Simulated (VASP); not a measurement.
Here is the system:

```
MgCl2
1.0
    3.63231     0.00000     0.00000
   -1.81616     3.14568     0.00000
    0.00000     0.00000     5.93751
Mg Cl
1 2
Direct
  0.00000   0.00000   0.00000
  0.33333   0.66667   0.22899
  0.66667   0.33333   0.77101
```

The numbers are results of PBEsol GGA, VASP's PBE PAW potentials (set 64) (plane waves; VASP), not measurements. Run with 300 eV cut-off, 5×5×3 Γ-centred mesh, Fermi-Dirac smearing of 0.010 eV, potentials Mg Cl.

Estimate the energy per atom (σ→0).

```
Quantity                        Value
---------------------  --------------
energy per atom (σ→0)  -3.779 eV/atom
```

The structure comes from a computed database's MgCl2 entry (P-3m1); how it stands against other phases isn't given here. The cell was not relaxed at this level.
